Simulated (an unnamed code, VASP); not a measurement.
# SiTe2 in two plane-wave programs, part 2 of 2

One calculation is typed for both programs; each brings its own data sets. How far apart do they land? The cell is generated by rule, not measured, and may not be a known phase. The cell is taken from a series of runs on this material, whose earlier steps may have relaxed, scaled, displaced or heated it; both programs get it as it stands.

VASP 6.6.1 and the unnamed code.

So far. Step 5 (VASP: single point, PBEsol, pair 2): The run ends at a pressure of 0.00 GPa, with forces up to 0.24 eV/Å.

The structure was built from a prototype and need not be the compound's stable phase.

## 6. The unnamed code: single point, PBEsol, pair 2

Level of this step: the unnamed code beside VASP: Kohn-Sham DFT, plane waves, PBEsol (unnamed code).

The same cell, functional, mesh and smearing now go to the unnamed code, which takes its cutoff from its data sets.

The cell is taken from a series of runs on this material, whose earlier steps may have relaxed, scaled, displaced or heated it; both programs get it as it stands.

input.yaml

```yaml
crystal:
  lattice:
    - [0.0, -3.417725295, -3.417725295]
    - [0.0, 3.417725295, -3.417725295]
    - [6.83545059, 0.0, 0.0]
  atoms:
    - { symbol: Si, position: [0.5, 0.5, 0.5] }
    - { symbol: Si, position: [0.0, 0.0, 0.0] }
    - { symbol: Te, position: [0.0, 0.5, 0.7617036908] }
    - { symbol: Te, position: [0.5, 0.0, 0.2382963092] }
    - { symbol: Te, position: [1.0, 0.5, 0.2617036908] }
    - { symbol: Te, position: [0.5, 0.0, 0.7382963092] }
kpoints:
  mp_grid: { grid: [6, 6, 6] }
hamiltonian:
  xc: pbesol
scf:
  occupations: { method: methfessel_paxton, width: 0.15 }
output:
  forces: true
  stress: true
  eigenvalues: true
```

Command:

```bash
$ dft run input.yaml --threads 4 --pin off --max-ram 7168MiB --backend cpu --events-out ev --progress --plain --runs-dir out
```

Numbers of over 12 decimals in the logs are rounded to 6 here.

The log of the run:

```text
[...]
Crystal: 6 atoms, lattice volume = 159.688 Å³
Basis set: ecut = 420 eV, 3059 PW (Γ), exchange–correlation on 72×72×96 points (8 copies of the dense FFT grid, shifted against one another)
Bands: 44, of which v1, the nominal top of the filled ones, is band 36 counted from 1 (35 counted from 0)
Symmetry: 16 space group operations
[...]
k-points: 40 of 216
[...]
k-point 0: bands = [... 32 lower, 7.4198, 7.4198, 7.4828, 10.1938, 10.1938, 10.9440, 11.0032, 11.0032, ... 4 higher]
  k-point 1: bands = [... 32 lower, 7.7123, 7.7224, 7.7224, 10.0183, 10.0183, 10.4548, 10.8550, 11.1477, ... 4 higher]
  k-point 2: bands = [... 32 lower, 7.9465, 8.2811, 8.2811, 9.5723, 9.5723, 9.5886, 9.9804, 10.7072, ... 4 higher]
  k-point 39: bands = [... 32 lower, 8.3481, 8.3481, 10.3347, 10.3347, 11.0543, 11.0543, 11.1351, 11.1351, ... 4 higher]
[key lines of the parts left out:]
SCF converged after 6 iterations
Free energy (F): -28846.725758 eV
Fermi energy:    9.463803 eV
P = ⅓ Tr σ = -0.0615 GPa (-0.615 kbar)
```

Elapsed: 3.6 s, on 4 threads of Arm Neoverse V2, shared host.

The run ends at a pressure of -0.06 GPa, with forces up to 0.24 eV/Å.

## 7. Differences

What differs besides the data sets and the points named for the pairs above, as far as they apply: the data sets hold 72 valence electrons in the unnamed code (on its default PAW (the set named soft_2) files) and 32 in VASP. Total energies have different zeros and are not compared.

Both answers:

| quantity | unnamed code | VASP | difference |
| --- | --- | --- | --- |
| pressure (GPa) | -0.06 | 0.00 | -0.06 |

Forces (eV/Å; atoms numbered as in POSCAR):

| atom | unnamed code x, y, z | VASP x, y, z |
| --- | --- | --- |
| Si1 | 0.000, 0.000, 0.000 | 0.000, 0.000, 0.000 |
| Si2 | 0.000, 0.000, 0.000 | 0.000, 0.000, 0.000 |
| Te3 | 0.242, 0.000, 0.000 | 0.241, 0.000, 0.000 |
| Te4 | -0.242, 0.000, 0.000 | -0.241, 0.000, 0.000 |
| Te5 | 0.242, 0.000, 0.000 | 0.241, 0.000, 0.000 |
| Te6 | -0.242, 0.000, 0.000 | -0.241, 0.000, 0.000 |

The forces differ by 0.3 meV/Å r.m.s., which is 0.3 % of the r.m.s. force of 0.114 eV/Å (both taken over all components).

## 8. VASP: single point, PBEsol, pair 3

With cell and atoms fixed, the geometry can't cause a difference; cores, projectors, grids and the points listed under the comparison can.

INCAR

```
SYSTEM = SiTe2
PREC = Accurate
ENCUT = 500
EDIFF = 1E-06
NELM = 120
ISMEAR = 1
SIGMA = 0.15
LREAL = .FALSE.
ALGO = Normal
GGA = PS
NBANDS = 22
LORBIT = 11
LWAVE = .FALSE.
LCHARG = .FALSE.
ISIF = 2
LASPH = .TRUE.
GGA_COMPAT = .FALSE.
KPAR = 2
```

POSCAR

```
SiTe2
1.0
    0.0000000000     -3.4177252950     -3.4177252950
    0.0000000000      3.4177252950     -3.4177252950
    6.8354505900      0.0000000000      0.0000000000
Si Te
2 4
Direct
    0.5000000000      0.5000000000      0.5000000000
    0.0000000000      0.0000000000      0.0000000000
    0.0000000000      0.5000000000      0.7704814589
    0.5000000000      0.0000000000      0.2295185411
    0.0000000000      0.5000000000      0.2704814589
    0.5000000000      0.0000000000      0.7295185411
```

KPOINTS

```
Automatic mesh
0
Gamma
6 6 6
0 0 0
```

The projector-augmented-wave data sets are Si and Te (PBE family, release 64).

Command:

```bash
$ mpirun -np 2 vasp_std
```

The log of the run:

```text
[... set-up lines as in an earlier step ...]
 entering main loop
       N       E                     dE             d eps       ncg     rms          rms(c)
DAV:   1     0.124551908837E+03    0.12455E+03   -0.11592E+04  1760   0.114E+03
DAV:   2    -0.129177055908E+02   -0.13747E+03   -0.13032E+03  2272   0.168E+02
DAV:   3    -0.231707115885E+02   -0.10253E+02   -0.98995E+01  2258   0.464E+01
DAV:   4    -0.234546702910E+02   -0.28396E+00   -0.28276E+00  2260   0.870E+00
[...]
DAV:  10    -0.233707812417E+02    0.22003E-04   -0.52749E-05  2048   0.367E-02    0.403E-02
DAV:  11    -0.233707826338E+02   -0.13921E-05   -0.42526E-06  2062   0.112E-02    0.250E-02
DAV:  12    -0.233707828212E+02   -0.18742E-06   -0.52836E-07  1210   0.332E-03
   1 F= -.23370783E+02 E0= -.23368923E+02  d E =-.558015E-02
```

Parts of OUTCAR (step 8):

```text
  Total       -0.6534698      0.2063068      0.2063068      0.0000000      0.0000000      0.0000000
  in kB       -6.5563882      2.0699156      2.0699156      0.0000000      0.0000000      0.0000000
  external PRESSURE =      -0.8055190 kB  Pullay stress =       0.0000000 kB

 POSITION                                       TOTAL-FORCE (eV/Angst)
 -----------------------------------------------------------------------------------
      3.41773      0.00000     -3.41773         0.000000      0.000000      0.000000
      0.00000      0.00000      0.00000         0.000000     -0.000000     -0.000000
      5.26659      1.70886     -1.70886         0.371860      0.000000      0.000000
      1.56886     -1.70886     -1.70886        -0.371860      0.000000     -0.000000
      1.84886      1.70886     -1.70886         0.371860     -0.000000      0.000000
      4.98659     -1.70886     -1.70886        -0.371860     -0.000000     -0.000000
 -----------------------------------------------------------------------------------
    total drift:                                0.000000      0.000000      0.000000

  FREE ENERGIE OF THE ION-ELECTRON SYSTEM (eV)
  ---------------------------------------------------
  free  energy   TOTEN  =       -23.3707828212 eV

  energy  without entropy=      -23.3652026679  energy(sigma->0) =      -23.36892277

[... 2 parts as in an earlier step ...]

[... 1 further part left out ...]
[key lines of the parts left out:]
E-fermi :   6.9524
```

The run ends at a pressure of -0.08 GPa, with forces up to 0.37 eV/Å.

## 9. The unnamed code: single point, PBEsol, pair 3

The same cell, functional, mesh and smearing now go to the unnamed code, which takes its cutoff from its data sets.

The cell is taken from a series of runs on this material, whose earlier steps may have relaxed, scaled, displaced or heated it; both programs get it as it stands.

input.yaml, the sections that differ from step 6:

```yaml
crystal:
  lattice:
    - [0.0, -3.417725295, -3.417725295]
    - [0.0, 3.417725295, -3.417725295]
    - [6.83545059, 0.0, 0.0]
  atoms:
    - { symbol: Si, position: [0.5, 0.5, 0.5] }
    - { symbol: Si, position: [0.0, 0.0, 0.0] }
    - { symbol: Te, position: [0.0, 0.5, 0.7704814589] }
    - { symbol: Te, position: [0.5, 0.0, 0.2295185411] }
    - { symbol: Te, position: [1.0, 0.5, 0.2704814589] }
    - { symbol: Te, position: [0.5, 0.0, 0.7295185411] }
# kpoints, hamiltonian, scf, output: as in step 6
```

Command:

```bash
$ dft run input.yaml --threads 4 --pin off --max-ram 7168MiB --backend cpu --events-out ev --progress --plain --runs-dir out
```

The log of the run:

```text
[...]
Crystal: 6 atoms, lattice volume = 159.688 Å³
Basis set: ecut = 420 eV, 3059 PW (Γ), exchange–correlation on 72×72×96 points (8 copies of the dense FFT grid, shifted against one another)
Bands: 44, of which v1, the nominal top of the filled ones, is band 36 counted from 1 (35 counted from 0)
Symmetry: 16 space group operations
[...]
k-points: 40 of 216
[...]
k-point 0: bands = [... 32 lower, 7.3325, 7.3325, 7.5215, 10.1310, 10.1310, 10.9639, 11.1290, 11.1290, ... 4 higher]
  k-point 1: bands = [... 32 lower, 7.6444, 7.6444, 7.7415, 10.0067, 10.0067, 10.4216, 10.8066, 11.2079, ... 4 higher]
  k-point 2: bands = [... 32 lower, 7.9572, 8.1834, 8.1834, 9.5469, 9.6382, 9.6382, 9.9829, 10.7056, ... 4 higher]
  k-point 39: bands = [... 32 lower, 8.3487, 8.3487, 10.0830, 10.0830, 11.1010, 11.1010, 11.3559, 11.3559, ... 4 higher]
[key lines of the parts left out:]
SCF converged after 6 iterations
Free energy (F): -28846.801648 eV
Fermi energy:    9.438341 eV
P = ⅓ Tr σ = -0.1430 GPa (-1.430 kbar)
```

Run time: 3.7 s. Hardware: 4 threads of Arm Neoverse V2, shared host.

The run ends at a pressure of -0.14 GPa, with forces up to 0.37 eV/Å.

## 10. Side by side

What differs besides the data sets and the points named for the pairs above, as far as they apply: the data sets hold 72 valence electrons in the unnamed code (on its default PAW (the set named soft_2) files) and 32 in VASP. Total energies have different zeros and are not compared.

Compared:

| quantity | unnamed code | VASP | difference |
| --- | --- | --- | --- |
| pressure (GPa) | -0.14 | -0.08 | -0.06 |

Forces (eV/Å; atoms numbered as in POSCAR):

| atom | unnamed code x, y, z | VASP x, y, z |
| --- | --- | --- |
| Si1 | 0.000, 0.000, 0.000 | 0.000, 0.000, 0.000 |
| Si2 | 0.000, 0.000, 0.000 | 0.000, 0.000, 0.000 |
| Te3 | 0.374, 0.000, 0.000 | 0.372, 0.000, 0.000 |
| Te4 | -0.374, 0.000, 0.000 | -0.372, 0.000, 0.000 |
| Te5 | 0.374, 0.000, 0.000 | 0.372, 0.000, 0.000 |
| Te6 | -0.374, 0.000, 0.000 | -0.372, 0.000, 0.000 |

The forces differ by 0.8 meV/Å r.m.s., which is 0.5 % of the r.m.s. force of 0.175 eV/Å (both taken over all components).

## 11. Results

```
r.m.s. force difference (single point, PBEsol, pair 1) : 0.12 meV/Å
r.m.s. force difference (single point, PBEsol, pair 2) : 0.3 meV/Å
r.m.s. force difference (single point, PBEsol, pair 3) : 0.8 meV/Å
```

What this shows: The r.m.s. force difference is 0.8 meV/Å (single point, PBEsol, pair 3), within the 12 meV/Å picked in this series as the mark of a large difference. The data sets hold unlike numbers of valence electrons (72 in the unnamed code and 32 in VASP), so part of the differences may come from the potentials. 5 further pairs of this series are not shown here. How closely two codes agree says nothing of how well the functional describes the real material.

[Lines on the potential files, build, host, timing and source positions are cut from VASP's logs without a mark.]

[Logs are printed without paths, hosts, clocks, repeated set-up lines and the standing remarks that a program may print on its own settings, such as how far it seeks lower states.]

[Hosts, paths, dates, database ids (printed as entryN), source tags and the programs' standing remarks are cut or masked in the printed files.]

[VASP runs that did not converge can be left out without a line of their own.]
